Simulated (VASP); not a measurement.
# AgF (P6_3/mmc) in VASP: further runs

Runs on AgF. Level: PBEsol. Tasks: single point.

Program: VASP 6.6.1. These are calculated values, not measurements. Logs are shortened: lines on timing, memory, paths and dates and some standing lists are left out, and cuts for length are marked.

### Step 1. The cell of the first run

The structure is hexagonal, space group P6_3/mmc (No. 194). Conventional cell: a = 3.161 Å, b = 3.161 Å, c = 6.632 Å, α = 90.00°, β = 90.00°, γ = 120.00°. Within 3.4 Å of Ag (site symmetry -3m) lie 6 F at 2.47 Å and 8 Ag at 3.16 to 3.32 Å. F (site symmetry -6m2) has 6 Ag at 2.47 Å and 6 F at 3.16 Å within 3.3 Å.

### Step 2. Single point, PBEsol

The input, INCAR:

```
PREC = Accurate ; ENCUT = 600
EDIFF = 1E-6 ; ISMEAR = -1
SIGMA = 0.02 ; LREAL = False
LASPH = True ; NELM = 120
ALGO = Normal ; ISIF = 2
LWAVE = False ; LCHARG = False
GGA = PS ; NBANDS = 26
GGA_COMPAT = False
```

The input, KPOINTS:

```
Automatic mesh
0
Gamma
  2 2 2
```

The input, POSCAR:

```
AgF
1.0
    3.1613430587      0.0000000000      0.0000000000
   -1.5806715293      2.7378033989      0.0000000000
    0.0000000000      0.0000000000      6.6320387890
Ag F
2 2
Direct
    0.0000000000      0.0000000000      0.0000000000
    0.0000000000      0.0000000000      0.5000000000
    0.3333333333      0.6666666667      0.2500000000
    0.6666666667      0.3333333333      0.7500000000
```

Potentials or basis: VASP PAW PBE potentials, release 64 (Ag, F).

Command:

```console
$ cat potpaw_PBE.64/Ag/POTCAR potpaw_PBE.64/F/POTCAR > POTCAR
$ mpirun -np 1 vasp_std > vasp.out
```

OUTCAR:

```text
PREC = Accurate
   ENCUT = 600
   EDIFF = 1E-6
   ISMEAR = -1
   LREAL = False
   LASPH = True
   NELM = 120
   ISIF = 2
   GGA = PS

 ion  position               nearest neighbor table
   1  0.000  0.000  0.000-   3 2.47   4 2.47   3 2.47   4 2.47   4 2.47   3 2.47   2 3.32   2 3.32

   2  0.000  0.000  0.500-   3 2.47   4 2.47   3 2.47   4 2.47   4 2.47   3 2.47   1 3.32   1 3.32

   3  0.333  0.667  0.250-   1 2.47   2 2.47   1 2.47   2 2.47   1 2.47   2 2.47
   4  0.667  0.333  0.750-   1 2.47   2 2.47   1 2.47   2 2.47   1 2.47   2 2.47

  LATTYP: Found a hexagonal cell.
 ALAT       =     3.1613430587
 C/A-ratio  =     2.0978548249

  Lattice vectors:

 A1 = (   3.1613430587,   0.0000000000,   0.0000000000)
 A2 = (  -1.5806715293,   2.7378033989,   0.0000000000)
 A3 = (   0.0000000000,   0.0000000000,   6.6320387890)

Analysis of symmetry for initial positions (statically):
=====================================================================
 Subroutine PRICEL returns:
 Original cell was already a primitive cell.

 Routine SETGRP: Setting up the symmetry group for a
 hexagonal supercell.

 Subroutine GETGRP returns: Found 24 space group operations
 (whereof 12 operations were pure point group operations)
 out of a pool of 24 trial point group operations.

The static configuration has the point symmetry D_3d.
 The point group associated with its full space group is D_6h.

Analysis of symmetry for dynamics (positions and initial velocities):
=====================================================================
 Subroutine PRICEL returns:
 Original cell was already a primitive cell.

 Routine SETGRP: Setting up the symmetry group for a
 hexagonal supercell.

 Subroutine GETGRP returns: Found 24 space group operations
 (whereof 12 operations were pure point group operations)
 out of a pool of 24 trial point group operations.

The dynamic configuration has the point symmetry D_3d.
 The point group associated with its full space group is D_6h.

 Subroutine INISYM returns: Found 24 space group operations
 (whereof 12 operations are pure point group operations),
 and found     1 'primitive' translations

----------------------------------------------------------------------------------------

                                     Primitive cell

  volume of cell :      57.4012

  direct lattice vectors                    reciprocal lattice vectors
     3.161343059  0.000000000  0.000000000     0.316321254  0.182628161  0.000000000
    -1.580671529  2.737803399  0.000000000     0.000000000  0.365256322  0.000000000
     0.000000000  0.000000000  6.632038789     0.000000000  0.000000000  0.150783195

  length of vectors
     3.161343059  3.161343059  6.632038789     0.365256322  0.365256322  0.150783195

  position of ions in fractional coordinates (direct lattice)
     0.000000000  0.000000000  0.000000000
     0.000000000  0.000000000  0.500000000
     0.333333333  0.666666667  0.250000000
     0.666666667  0.333333333  0.750000000

  ion indices of the primitive-cell ions
   primitive index   ion index
                 1           1
                 2           2
                 3           3
                 4           4

----------------------------------------------------------------------------------------

 KPOINTS: Automatic mesh

Automatic generation of k-mesh.
 Grid dimensions read from file:
 generate k-points for:    2    2    2

 Generating k-lattice:

  Cartesian coordinates                     Fractional coordinates (reciprocal lattice)
     0.158160627  0.091314081  0.000000000     0.500000000  0.000000000  0.000000000
     0.000000000  0.182628161  0.000000000     0.000000000  0.500000000  0.000000000
     0.000000000  0.000000000  0.075391598     0.000000000  0.000000000  0.500000000

  Length of vectors
     0.182628161  0.182628161  0.075391598

  Shift w.r.t. Gamma in fractional coordinates (k-lattice)
     0.000000000  0.000000000  0.000000000

 Subroutine IBZKPT returns following result:
 ===========================================

 Found      4 irreducible k-points:

 Following reciprocal coordinates:
            Coordinates               Weight
  0.000000  0.000000  0.000000      1.000000
  0.500000  0.000000  0.000000      3.000000
  0.000000  0.000000  0.500000      1.000000
  0.500000  0.000000  0.500000      3.000000
   k-points           NKPTS =      4   k-points in BZ     NKDIM =      4   number of bands    NBANDS=     26
   number of dos      NEDOS =    301   number of ions     NIONS =      4
   total plane-waves  NPLWV =  42336
   dimension x,y,z NGX =    28 NGY =   28 NGZ =   54
   dimension x,y,z NGXF=    56 NGYF=   56 NGZF=  108
   ions per type =               2   2
   NGX,Y,Z   is equivalent  to a cutoff of  14.72, 14.72, 13.54 a.u.
   NGXF,Y,Z  is equivalent  to a cutoff of  29.45, 29.45, 27.07 a.u.
 SYSTEM =  unknown system
   PREC   = accura    normal or accurate (medium, high low for compatibility)
   ISTART =      0    job   : 0-new  1-cont  2-samecut
   ICHARG =      2    charge: 1-file 2-atom 10-const
   ISPIN  =      1    spin polarized calculation?
   LNONCOLLINEAR =      F non collinear calculations
   LSORBIT =      F    spin-orbit coupling
   LASPH  =      T    aspherical Exc in radial PAW
   ENCUT  =  600.0 eV  44.10 Ry    6.64 a.u.   6.31  6.31 13.25*2*pi/ulx,y,z
   NELM   =    120;   NELMIN=  2; NELMDL= -5     # of ELM steps
   EDIFF  = 0.1E-05   stopping-criterion for ELM
   LREAL  =      F    real-space projection
   EDIFFG = 0.1E-04   stopping-criterion for IOM
   NSW    =      0    number of steps for IOM
   IBRION =     -1    ionic relax: 0-MD 1-quasi-New 2-CG
   NFREE  =      0    steps in history (QN), initial steepest desc. (CG)
   ISIF   =      2    stress and relaxation
   ISYM   =      2    0-nonsym 1-usesym 2-fastsym
   POTIM  = 0.5000    time-step for ionic-motion
   TEBEG  =    0.0;   TEEND  =   0.0 temperature during run
   PSTRESS=    0.0 pullay stress
   NELECT =      36.0000    total number of electrons
   NUPDOWN=      -1.0000    fix difference up-down
   EMIN   =  10.00;   EMAX   =-10.00  energy-range for DOS
   EFERMI =   0.00;   METHOD = LEGACY
   ISMEAR =    -1;   SIGMA  =   0.02  broadening in eV -4-tet -1-fermi 0-gaus
   EFERMI_NEDOS =   21; number of points for ismear=-14 and -15
   IALGO  =     38    algorithm
   IMIX   =      4    mixing-type and parameters
     AMIX     =   0.40;   BMIX     =  1.00
     AMIX_MAG =   1.60;   BMIX_MAG =  1.00
  volume/ion in A,a.u.               =      14.35        96.84
  Fermi-wavevector in a.u.,A,eV,Ry     =   1.401314  2.648099 26.717487  1.963680
  Thomas-Fermi vector in A             =   2.524187
   LORBIT       =      0    0 simple, 1 ext, 2 COOP (PROOUT), +10 PAW based schemes
   GGA     = PS    functional components
   LHFCALC =     F    Hartree Fock is set to
   AEXX    =    0.0000 exact exchange contribution
   IVDW    =     0    specifies the selected vdW correction
   LEPSILON=     F    determine dielectric tensor
   LRPA    =     F    only Hartree local field effects (RPA)
 non-spin polarized calculation
  energy-cutoff  :      600.00
  volume of cell :       57.40
 maximum number of plane-waves:      1935
 NGX is ok and might be reduce to    28
   NGX = 13   NGY = 13   NGZ = 27

 number of electron      36.0000005 magnetization

 Free energy of the ion-electron system (eV)
  ---------------------------------------------------
  ext. energy  EPLUGINS =         0.00000000
  ---------------------------------------------------
  free energy    TOTEN  =       -13.18780500 eV

  energy without entropy =      -13.17813554  energy(sigma->0) =      -13.18297027

 E-fermi :   3.4159     XC(G=0): -11.1530

 val. band max:        3.4018894461   @ k =   0.5000   0.0000   0.0000
 cond. band min:       4.6236645078   @ k =   0.0000   0.0000   0.5000
 fundamental gap:      1.2217750618
 Fermi energy:         3.4158557400

 k-point     1 :       0.0000    0.0000    0.0000
  band No.  band energies     occupation
      1     -18.4380      2.00000
      2     -18.3223      2.00000
      3      -2.3649      2.00000
      4      -0.3615      2.00000
      5      -0.3615      2.00000
      6      -0.2551      2.00000
      7       0.4150      2.00000
      8       0.7486      2.00000
      9       0.7486      2.00000
     10       1.2721      2.00000
     11       1.2721      2.00000
     12       1.5496      2.00000
     13       1.5496      2.00000
     14       1.7460      2.00000
     15       2.1474      2.00000
     16       2.1474      2.00000
     17       2.7960      2.00000
     18       2.9963      2.00000
     19       2.9963      2.00000
     20       7.6321      0.00000
     21       8.6753      0.00000
     22      16.7035      0.00000
     23      18.7016      0.00000
     24      19.8929      0.00000
     25      19.8929      0.00000
     26      20.9304      0.00000

 k-point     2 :       0.5000    0.0000    0.0000
  band No.  band energies     occupation
      1     -18.2018      2.00000
      2     -18.1713      2.00000
      3      -1.8855      2.00000
      4      -1.6644      2.00000
      5      -0.8316      2.00000
      6      -0.6064      2.00000
      7      -0.5767      2.00000
      8       0.3822      2.00000
      9       0.5565      2.00000
     10       0.9093      2.00000
     11       1.6236      2.00000
     12       1.9851      2.00000
     13       2.3028      2.00000
     14       2.3641      2.00000
     15       2.4033      2.00000
     16       2.6080      2.00000
     17       3.2805      1.99771
     18       3.4019      1.33563
     19       8.1296      0.00000
     20       9.5829      0.00000
     21       9.9776      0.00000
     22      10.1856      0.00000
     23      13.3810      0.00000
     24      16.1747      0.00000
     25      17.2105      0.00000
     26      17.8145      0.00000

 k-point     3 :       0.0000    0.0000    0.5000
  band No.  band energies     occupation
      1     -18.3806      2.00000
      2     -18.3806      2.00000
      3      -1.6336      2.00000
      4      -1.6336      2.00000
      5       0.0218      2.00000
      6       0.0218      2.00000
      7       0.0218      2.00000
      8       0.0218      2.00000
      9       1.2407      2.00000
     10       1.2407      2.00000
     11       1.5836      2.00000
     12       1.5836      2.00000
     13       1.5836      2.00000
     14       1.5836      2.00000
     15       2.5684      2.00000
     16       2.5684      2.00000
     17       2.5684      2.00000
     18       2.5684      2.00000
     19       4.6237      0.00000
     20       4.6237      0.00000
     21      12.4974      0.00000
     22      12.4974      0.00000
     23      21.0460      0.00000
     24      21.0460      0.00000
     25      21.0460      0.00000
     26      21.0460      0.00000

 k-point     4 :       0.5000    0.0000    0.5000
  band No.  band energies     occupation
      1     -18.1866      2.00000
      2     -18.1866      2.00000
      3      -1.5116      2.00000
      4      -1.5116      2.00000
      5      -1.1702      2.00000
      6      -1.1702      2.00000
      7      -0.1990      2.00000
      8      -0.1990      2.00000
      9       0.8775      2.00000
     10       0.8775      2.00000
     11       2.3154      2.00000
     12       2.3154      2.00000
     13       2.3965      2.00000
     14       2.3965      2.00000
     15       2.6247      2.00000
     16       2.6247      2.00000
     17       2.7480      2.00000
     18       2.7480      2.00000
     19       8.5815      0.00000
     20       8.5815      0.00000
     21      10.2078      0.00000
     22      10.2078      0.00000
     23      15.6696      0.00000
     24      15.6696      0.00000
     25      17.5301      0.00000
     26      17.5302      0.00000

------------------------ aborting loop because EDIFF is reached ----------------------------------------

  FORCE on cell =-STRESS in cart. coord.  units (eV):
  Direction    XX          YY          ZZ          XY          YZ          ZX
  --------------------------------------------------------------------------------------
  -------------------------------------------------------------------------------------
  Total        1.8850991      1.8850991     -1.3007744      0.0000000      0.0000000      0.0000000
  in kB       52.6167260     52.6167260    -36.3071057      0.0000000      0.0000000      0.0000000
  external PRESSURE =      22.9754488 kB  Pullay stress =       0.0000000 kB

 VOLUME and BASIS-vectors are now :
 -----------------------------------------------------------------------------
  energy-cutoff  :      600.00
  volume of cell :       57.40
      direct lattice vectors                 reciprocal lattice vectors
     3.161343059  0.000000000  0.000000000     0.316321254  0.182628161  0.000000000
    -1.580671529  2.737803399  0.000000000     0.000000000  0.365256322  0.000000000
     0.000000000  0.000000000  6.632038789     0.000000000  0.000000000  0.150783195

 POSITION                                       TOTAL-FORCE (eV/Angst)
 -----------------------------------------------------------------------------------
      0.00000      0.00000      0.00000         0.000000      0.000000      0.000000
      0.00000      0.00000      3.31602         0.000000      0.000000      0.000000
     -0.00000      1.82520      1.65801         0.000000     -0.000000     -0.000000
      1.58067      0.91260      4.97403        -0.000000      0.000000     -0.000000
 -----------------------------------------------------------------------------------
    total drift:                                0.000000     -0.000000      0.000000

  FREE ENERGIE OF THE ION-ELECTRON SYSTEM (eV)
  ---------------------------------------------------
  free  energy   TOTEN  =       -13.1878050008 eV

  energy  without entropy=      -13.1781355433  energy(sigma->0) =      -13.18297027
```

Wall time 13 s (1 thread of Intel Xeon 8481C, shared host); peak memory 0.19 GiB.

What came out:

- Free energy: -13.1878 eV
- Pressure: 2.3 GPa
- Band gap on the k mesh: zero (bands 18 and 19 overlap by 0.41 eV)

Caveat: the k points lie up to 1.15 Å⁻¹ apart, too coarse for converged energies, forces and pressures; semilocal functionals underestimate gaps, and a narrow one can read as zero; the PAW data sets were made with another functional, which shifts forces and pressure a little.

### Step 3. Single point, PBEsol

The input, INCAR:

```
SYSTEM = AgF
PREC = Accurate
ENCUT = 600
EDIFF = 1E-6
ISMEAR = -1
SIGMA = 0.02
LREAL = .FALSE.
LASPH = .TRUE.
NELM = 120
ALGO = Normal
ISIF = 2
LWAVE = .FALSE.
LCHARG = .TRUE.
GGA = PS
LELF = .TRUE.
LVHAR = .TRUE.
NBANDS = 26
GGA_COMPAT = .FALSE.
```

The input, KPOINTS:

```
regular mesh
0
G
  6 6 4
  0 0 0
```

POSCAR is that of step 2.

Potentials or basis: VASP PAW PBE potentials, release 64 (Ag, F).

Command:

```console
$ cat potpaw_PBE.64/Ag/POTCAR potpaw_PBE.64/F/POTCAR > POTCAR
$ mpirun -np 1 vasp_std > vasp.out
```

It took 76 s on 1 thread of Intel Xeon 8481C, shared host; peak memory 0.2 GiB.

The run converged. Its results:

```
Free energy            : -13.9272 eV
Pressure               : -2.1 GPa
Band gap on the k mesh : zero (bands 18 and 19 overlap by 0.45 eV)
```

Stress tensor (GPa, compression positive):
```
-2.26  0.00  0.00
 0.00 -2.26  0.00
 0.00  0.00 -1.67
```

Levels at points of the mesh, in eV from the Fermi level:
```
           k point  band 14  band 15  band 16  band 17  band 18  band 19  band 20  band 21  band 22  band 23
(0.00, 0.00, 0.00)    -1.66    -1.23    -1.23    -0.62    -0.46    -0.46     4.20     5.21    13.30    15.27
(0.50, 0.00, 0.00)    -0.99    -0.98    -0.82    -0.17    -0.01     4.75     6.15     6.61     6.81     9.88
(0.00, 0.00, 0.50)    -1.79    -0.86    -0.86    -0.86    -0.86     1.19     1.19     9.06     9.06    17.63
(0.50, 0.00, 0.50)    -1.00    -0.79    -0.79    -0.67    -0.67     5.21     5.21     6.78     6.78    12.23
```

Caveat: the k points lie up to 0.38 Å⁻¹ apart; semilocal functionals underestimate gaps, and a narrow one can read as zero; the PAW data sets were made with another functional, which shifts forces and pressure a little.

The gap in the log of VASP goes by the Fermi energy; the results here count the filled bands.